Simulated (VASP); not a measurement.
# Si (a cell with a defect) in VASP: further runs

The runs below take Si (a cell with a defect) through single point, with PBE.

Program: VASP 6.6.1. These are calculated values, not measurements. Logs are shortened: lines on timing, memory, paths and dates and some standing lists are left out, and cuts for length are marked.

## Step 1: The cell of the first run

The cell holds a defect, 63 atoms: a = 10.860 Å, b = 10.860 Å, c = 10.860 Å, α = 90.00°, β = 90.00°, γ = 90.00°.

## Step 2: Single point, PBE, collinear spin

Contents of INCAR:

```
SYSTEM = Si
PREC     = Accurate       ! precision mode
ENCUT    = 520            ! plane-wave cutoff, eV
EDIFF    = 1E-7           ! SCF threshold, eV
ISMEAR   = 0              ! smearing method
SIGMA    = 0.02           ! smearing width, eV
LREAL    = Auto         
LASPH    = .True.         ! aspherical terms in the spheres
NELM     = 150            ! most SCF steps
ALGO     = Normal         ! electronic algorithm
ISIF     = 2              ! what is computed and relaxed
LWAVE    = .False.        ! write WAVECAR
LCHARG   = .True.         ! write CHGCAR
ISPIN    = 2              ! spin polarisation
MAGMOM   = 0 0 0 0 0 0 0 0 0 0 0.16 0 0 0 0 0 0 0 0 0 0 0 0 0 0 0 0 0 0.16 0 0 0 0 0 0 0 0 0 0 0 0 0 0 0 0 0 0 0 0 0 0 0 0 0 0 0 0 0 0.16 0.16 0 0 0 ! initial moments
LORBIT   = 11             ! projections on sites
GGA      = PE             ! functional
LELF     = .True.         ! ELF
LVHAR    = .True.       
NELECT   = 253.0        
NBANDS   = 167            ! bands
```

Contents of KPOINTS:

```
Automatic mesh
0
Gamma
  1 1 1
  0 0 0
```

Contents of POSCAR:

```
Si
1.0
   10.8600000000      0.0000000000      0.0000000000
    0.0000000000     10.8600000000      0.0000000000
    0.0000000000      0.0000000000     10.8600000000
Si
63
Direct
    0.4998669429     -0.0008933702     -0.0003095764
    0.6248915285      0.1249732044      0.1246347145
    0.7491613260      0.2508253223     -0.0006636280
    0.8750160221      0.3750889503      0.1246402394
    0.7502267035     -0.0002648250      0.2500707182
    0.8752321363      0.1246906998      0.3751025783
    0.0009918048     -0.0011364641     -0.0004667587
    0.1256385820      0.1244588398      0.1247212707
    0.2505184162      0.2504369245     -0.0002395028
    0.3758700737      0.3775323204      0.1223670350
    0.4926936464      0.5071507366     -0.0070901473
    0.6223573665      0.6241220074      0.1222767035
    0.7495525783      0.7493870166     -0.0002667587
    0.8754694291      0.8742445672      0.1247984346
    0.2507945672     -0.0013696133      0.2491915285
    0.3752164825      0.1245891344      0.3750795580
    0.4995907919      0.2505288214      0.2491484346
    0.6247336096      0.3751313996      0.3748158379
    0.7492686924      0.5002776243      0.2490600368
    0.8752991713      0.6246607735      0.3749818600
    0.4995178637     -0.0012420810      0.5011911602
    0.6248239411      0.1245837937      0.6254739411
    0.7501564457      0.2497383057      0.4999848066
    0.8753940147      0.3750127993      0.6254919890
    0.7492291897     -0.0012320442      0.7506241252
    0.8750663904      0.1247534991      0.8751009208
    0.0008847145      0.5000803867     -0.0003223757
    0.1282005525      0.6254170350      0.1221082873
    0.2575512891      0.7425477901     -0.0074204420
    0.3745766114      0.8718891344      0.1222034991
    0.0001765193      0.2496617864      0.2500351750
    0.1255029466      0.3751506446      0.3752516575
    0.2505942910      0.5001344383      0.2494692449
    0.3752498158      0.6247550645      0.3751991713
    0.4998046041      0.7493913444      0.2494549724
    0.6247569061      0.8744223757      0.3753057090
    0.0002325967     -0.0003464088      0.5001093923
    0.1257006446      0.1249077348      0.6254022099
    0.2508178637      0.2506380295      0.5008481584
    0.3745302026      0.3774946593      0.6278482505
    0.4998874770      0.5001003683      0.5008010129
    0.6225567219      0.6254743094      0.6277956722
    0.7494014733      0.7491444751      0.5007899632
    0.8750176796      0.8742573665      0.6254633517
    0.2506286372     -0.0009162983      0.7505001842
    0.3752063536      0.1248313996      0.8751502762
    0.4997995396      0.2504399632      0.7504186004
    0.6221858195      0.3777865562      0.8757417127
    0.7495753223      0.5001360037      0.7504011050
    0.8752325046      0.6247723757      0.8751087477
    0.0013028545      0.7489827808      0.2491535912
    0.1256432781      0.8742124309      0.3750048803
    0.0011151013      0.5003202578      0.5011014733
    0.1281174033      0.6239526703      0.6280726519
    0.2506302026      0.7492819521      0.5009464088
    0.3760152855      0.8716977901      0.6282007366
    0.0010956722      0.2504885820      0.7506406077
    0.1278980663      0.3774604052      0.8744101289
    0.2576739411      0.5069093923      0.7576197974
    0.4930788214      0.7420238490      0.7575749540
    0.6223648250      0.8719044199      0.8744256906
    0.0009021179      0.7493464088      0.7504702578
    0.1279228361      0.8720453959      0.8757840700
```

Potentials or basis: VASP PAW PBE potentials, release 64 (Si).

On the command line:

```
> cat potpaw_PBE.64/Si/POTCAR > POTCAR
> mpirun -np 1 vasp_gam > vasp.out
```

OUTCAR:

```text
SYSTEM = Si
   PREC = Accurate
   ENCUT = 520
   EDIFF = 1E-7
   ISMEAR = 0
   LREAL = Auto
   LASPH = .True.
   NELM = 150
   ISIF = 2
   ISPIN = 2
   LORBIT = 11
   GGA = PE
   NELECT = 253.0

 ion  position               nearest neighbor table
   1  0.500  0.999  1.000-  46 2.35  61 2.35  30 2.35   2 2.36
   2  0.625  0.125  0.125-  17 2.35   3 2.35   1 2.36   5 2.36
   3  0.749  0.251  0.999-   2 2.35   4 2.35  26 2.36  48 2.37
   4  0.875  0.375  0.125-  19 2.35   3 2.35  27 2.36  31 2.36
   5  0.750  1.000  0.250-   6 2.35  14 2.36   2 2.36  36 2.36
   6  0.875  0.125  0.375-  31 2.35   5 2.35  23 2.35  37 2.35
   7  0.001  0.999  1.000-  14 2.35   8 2.35  26 2.36  63 2.37
   8  0.126  0.124  0.125-   7 2.35  15 2.35   9 2.36  31 2.36
   9  0.251  0.250  1.000-  46 2.35  58 2.35  10 2.35   8 2.36
  10  0.376  0.378  0.122-  33 2.35   9 2.35  11 2.36  17 2.37
  11  0.493  0.507  0.993-  10 2.36  12 2.36  48 2.36
  12  0.622  0.624  0.122-  35 2.35  13 2.35  11 2.36  19 2.37
  13  0.750  0.749  1.000-  50 2.35  12 2.35  61 2.35  14 2.36
  14  0.875  0.874  0.125-   7 2.35  51 2.35  13 2.36   5 2.36
  15  0.251  0.999  0.249-  52 2.35   8 2.35  16 2.36  30 2.37
  16  0.375  0.125  0.375-  39 2.36  17 2.36  21 2.36  15 2.36
  17  0.500  0.251  0.249-   2 2.35  18 2.35  16 2.36  10 2.37
[... 39 lines left out ...]
  57  0.001  0.250  0.751-  24 2.35  38 2.35  26 2.36  58 2.37
  58  0.128  0.377  0.874-  27 2.35   9 2.35  59 2.36  57 2.37
  59  0.258  0.507  0.758-  58 2.36  40 2.36  54 2.36
  60  0.493  0.742  0.758-  42 2.36  61 2.36  56 2.36
  61  0.622  0.872  0.874-   1 2.35  13 2.35  60 2.36  25 2.37
  62  0.001  0.749  0.750-  50 2.35  54 2.35  63 2.35  44 2.36
  63  0.128  0.872  0.876-  45 2.35  62 2.35  29 2.36   7 2.37

  LATTYP: Found a simple cubic cell.
 ALAT       =    10.8600000000

  Lattice vectors:

 A1 = (  10.8600000000,   0.0000000000,   0.0000000000)
 A2 = (   0.0000000000,  10.8600000000,   0.0000000000)
 A3 = (   0.0000000000,   0.0000000000,  10.8600000000)

Analysis of symmetry for initial positions (statically):
=====================================================================
 Subroutine PRICEL returns:
 Original cell was already a primitive cell.

 Routine SETGRP: Setting up the symmetry group for a
 simple cubic supercell.

 Subroutine GETGRP returns: Found  1 space group operations
 (whereof  1 operations were pure point group operations)
 out of a pool of 48 trial point group operations.

The static configuration has the point symmetry C_1 .

Analysis of symmetry for dynamics (positions and initial velocities):
=====================================================================
 Subroutine PRICEL returns:
 Original cell was already a primitive cell.

 Routine SETGRP: Setting up the symmetry group for a
 simple cubic supercell.

 Subroutine GETGRP returns: Found  1 space group operations
 (whereof  1 operations were pure point group operations)
 out of a pool of 48 trial point group operations.

The dynamic configuration has the point symmetry C_1 .

Analysis of structural, dynamic, and magnetic symmetry:
=====================================================================
 Subroutine PRICEL returns:
 Original cell was already a primitive cell.

 Routine SETGRP: Setting up the symmetry group for a
 simple cubic supercell.

 Subroutine GETGRP returns: Found  1 space group operations
 (whereof  1 operations were pure point group operations)
 out of a pool of 48 trial point group operations.

The overall configuration has the point symmetry C_1 .

 Subroutine INISYM returns: Found  1 space group operations
 (whereof  1 operations are pure point group operations),
 and found     1 'primitive' translations
[... 195 lines left out ...]
   EDIFFG = 0.1E-05   stopping-criterion for IOM
   NSW    =      0    number of steps for IOM
   IBRION =     -1    ionic relax: 0-MD 1-quasi-New 2-CG
   NFREE  =      0    steps in history (QN), initial steepest desc. (CG)
   ISIF   =      2    stress and relaxation
   ISYM   =      2    0-nonsym 1-usesym 2-fastsym
   POTIM  = 0.5000    time-step for ionic-motion
   TEBEG  =    0.0;   TEEND  =   0.0 temperature during run
   PSTRESS=    0.0 pullay stress
   NELECT =     253.0000    total number of electrons
   NUPDOWN=      -1.0000    fix difference up-down
   EMIN   =  10.00;   EMAX   =-10.00  energy-range for DOS
   EFERMI =   0.00;   METHOD = LEGACY
   ISMEAR =     0;   SIGMA  =   0.02  broadening in eV -4-tet -1-fermi 0-gaus
   EFERMI_NEDOS =   21; number of points for ismear=-14 and -15
   IALGO  =     38    algorithm
   IMIX   =      4    mixing-type and parameters
     AMIX     =   0.40;   BMIX     =  1.00
     AMIX_MAG =   1.60;   BMIX_MAG =  1.00
  volume/ion in A,a.u.               =      20.33       137.20
  Fermi-wavevector in a.u.,A,eV,Ry     =   0.953422  1.801706 12.367880  0.909014
  Thomas-Fermi vector in A             =   2.082076
   LORBIT       =     11    0 simple, 1 ext, 2 COOP (PROOUT), +10 PAW based schemes
   GGA     = PE    functional components
   LHFCALC =     F    Hartree Fock is set to
   AEXX    =    0.0000 exact exchange contribution
   IVDW    =     0    specifies the selected vdW correction
   LEPSILON=     F    determine dielectric tensor
   LRPA    =     F    only Hartree local field effects (RPA)
 spin polarized calculation
 Gauss-broadening in eV      SIGMA  =   0.02
  energy-cutoff  :      520.00
  volume of cell :     1280.82
 maximum number of plane-waves:     17229
 NGX is ok and might be reduce to    84
   NGX = 41   NGY = 41   NGZ = 41

 number of electron     252.9999983 magnetization       3.0000154

 Free energy of the ion-electron system (eV)
  ---------------------------------------------------
  ext. energy  EPLUGINS =         0.00000000
  ---------------------------------------------------
  free energy    TOTEN  =      -325.79555317 eV

  energy without entropy =     -325.79555317  energy(sigma->0) =     -325.79555317

 E-fermi :   6.2971     XC(G=0):  -9.3500

 val. band max:        6.1863475986   @ k =   0.0000   0.0000   0.0000
 cond. band min:       6.4118853362   @ k =   0.0000   0.0000   0.0000
 fundamental gap:      0.2255377376
 Fermi energy:         6.2970939274

 spin component 1

 k-point     1 :       0.0000    0.0000    0.0000
  band No.  band energies     occupation
      1      -6.2271      1.00000
      2      -5.1818      1.00000
      3      -5.1818      1.00000
      4      -5.1583      1.00000
      5      -5.1582      1.00000
      6      -5.1579      1.00000
[... 130 lines left out ...]
    137       6.9011      0.00000
    138       6.9157      0.00000
 Fermi energy:         6.2970939274

 spin component 2

 k-point     1 :       0.0000    0.0000    0.0000
  band No.  band energies     occupation
      1      -6.1950      1.00000
      2      -5.1497      1.00000
      3      -5.1496      1.00000
      4      -5.1280      1.00000
      5      -5.1279      1.00000
      6      -5.1276      1.00000
[... 130 lines left out ...]
    137       6.9469      0.00000
    138       6.9882      0.00000
 [bands above 138 left out]

------------------------ aborting loop because EDIFF is reached ----------------------------------------

  FORCE on cell =-STRESS in cart. coord.  units (eV):
  Direction    XX          YY          ZZ          XY          YZ          ZX
  --------------------------------------------------------------------------------------
  -------------------------------------------------------------------------------------
  Total       25.0803872     25.0710068     25.0512415     -0.0370932      0.0013973     -0.0729928
  in kB       31.3729490     31.3612151     31.3364907     -0.0463997      0.0017479     -0.0913064
  external PRESSURE =      31.3568849 kB  Pullay stress =       0.0000000 kB

 VOLUME and BASIS-vectors are now :
 -----------------------------------------------------------------------------
  energy-cutoff  :      520.00
  volume of cell :     1280.82
      direct lattice vectors                 reciprocal lattice vectors
    10.860000000  0.000000000  0.000000000     0.092081031  0.000000000  0.000000000
     0.000000000 10.860000000  0.000000000     0.000000000  0.092081031  0.000000000
     0.000000000  0.000000000 10.860000000     0.000000000  0.000000000  0.092081031

 POSITION                                       TOTAL-FORCE (eV/Angst)
 -----------------------------------------------------------------------------------
      5.42855     10.85030     10.85664         0.000411     -0.002530      0.003260
      6.78632      1.35721      1.35353         0.001295     -0.000766      0.000773
      8.13589      2.72396     10.85279         0.001827     -0.001047      0.002712
      9.50267      4.07347      1.35359        -0.001999     -0.001636      0.000591
      8.14746     10.85712      2.71577         0.002504     -0.006011      0.002968
      9.50502      1.35414      4.07361        -0.003117      0.001796     -0.001522
[... 55 lines left out ...]
      0.00980      8.13790      8.15011         0.003951      0.002290      0.001299
      1.38924      9.47041      9.51102        -0.001964      0.002423     -0.005052
 -----------------------------------------------------------------------------------
    total drift:                               -0.009998      0.006148     -0.009473

  FREE ENERGIE OF THE ION-ELECTRON SYSTEM (eV)
  ---------------------------------------------------
  free  energy   TOTEN  =      -325.7955531717 eV

  energy  without entropy=     -325.7955531717  energy(sigma->0) =     -325.79555317

 total charge

# of ion       s       p       d       tot
------------------------------------------
    1        0.740   0.962   0.000   1.702
    2        0.738   0.961   0.000   1.700
    3        0.744   0.950   0.000   1.694
    4        0.738   0.961   0.000   1.700
    5        0.740   0.958   0.000   1.698
    6        0.739   0.962   0.000   1.700
[... 55 lines left out ...]
   62        0.740   0.962   0.000   1.702
   63        0.740   0.951   0.000   1.692
--------------------------------------------------
tot         46.863  59.857   0.000 106.720

 magnetization (x)

# of ion       s       p       d       tot
------------------------------------------
    1        0.001   0.001   0.000   0.002
    2       -0.000   0.004   0.000   0.004
    3        0.002   0.013   0.000   0.015
    4       -0.000   0.004   0.000   0.004
    5        0.000   0.003   0.000   0.003
    6       -0.000  -0.001   0.000  -0.001
[... 55 lines left out ...]
   62        0.001   0.001   0.000   0.002
   63        0.001   0.015   0.000   0.016
--------------------------------------------------
tot          0.237   0.900   0.000   1.137
```

It took 14 min on 1 thread of Intel Xeon Platinum 8259CL at 2.50GHz (Skylake/Cascade Lake), shared host; peak memory 1.4 GiB.

Results:

```yaml
Free_energy: -325.7956 eV
Largest_force: 0.015 eV/Å
Net_moment: 3.00 μB per cell
Site_moments: Si +0.00, +0.01, -0.00, +0.02, +0.16 (each value once) μB
Valence_electrons_inside_the_program's_atomic_spheres: Si 1.70, 1.69, 1.65 (each value once)
```

Forces in eV/Å, atoms in the order of the input:
```
Si   0.000 -0.003  0.003
Si   0.001 -0.001  0.001
Si   0.002 -0.001  0.003
Si  -0.002 -0.002  0.001
Si   0.003 -0.006  0.003
Si  -0.003  0.002 -0.002
Si   0.000  0.002  0.002
Si   0.000 -0.001 -0.002
Si   0.003  0.002  0.003
Si  -0.006 -0.005  0.002
Si   0.006 -0.002  0.000
Si   0.003  0.000  0.002
Si  -0.002  0.000  0.002
Si  -0.001 -0.001 -0.002
Si   0.002  0.007  0.001
Si  -0.005  0.003  0.000
Si   0.001 -0.001  0.002
Si   0.004 -0.002  0.001
Si   0.003  0.004  0.006
Si  -0.005 -0.002  0.001
Si   0.004  0.000 -0.003
Si  -0.001 -0.001 -0.002
Si   0.005 -0.004  0.003
Si  -0.003  0.002 -0.002
Si   0.004  0.002  0.003
Si   0.000 -0.001 -0.006
Si   0.004  0.003  0.005
Si  -0.002 -0.005  0.002
Si  -0.005  0.003  0.005
Si   0.000  0.002  0.002
Si   0.006 -0.003  0.003
Si  -0.001  0.000 -0.002
Si   0.001  0.000 -0.002
Si  -0.006  0.000 -0.007
Si   0.003 -0.001 -0.002
Si   0.000  0.002 -0.002
Si   0.003 -0.001  0.003
Si  -0.001 -0.002  0.001
Si  -0.001  0.002  0.001
Si  -0.002  0.001 -0.001
Si   0.001  0.001  0.004
Si   0.004 -0.008 -0.005
Si  -0.002  0.002  0.002
Si  -0.001  0.001  0.000
Si   0.000 -0.004  0.000
Si  -0.003 -0.002 -0.006
Si   0.004  0.003  0.006
Si   0.004 -0.004 -0.007
Si  -0.003 -0.001  0.005
Si  -0.006 -0.002 -0.004
Si  -0.002  0.004  0.000
Si   0.001 -0.003 -0.002
Si   0.000  0.000  0.000
Si   0.000  0.000 -0.001
Si   0.000  0.005  0.001
Si  -0.007  0.001 -0.002
Si   0.001  0.001  0.002
Si   0.003 -0.001 -0.002
Si  -0.009 -0.003 -0.009
Si  -0.002  0.014 -0.004
Si   0.003 -0.001 -0.001
Si   0.004  0.002  0.001
Si  -0.002  0.002 -0.005
```

Caveat: the k points lie up to 0.58 Å⁻¹ apart; the cell carries a net charge on a neutralising background, which shifts energy and pressure; the cell is charged against a uniform background, so pressure and absolute levels hang on convention.

[end of part 1 of 2]
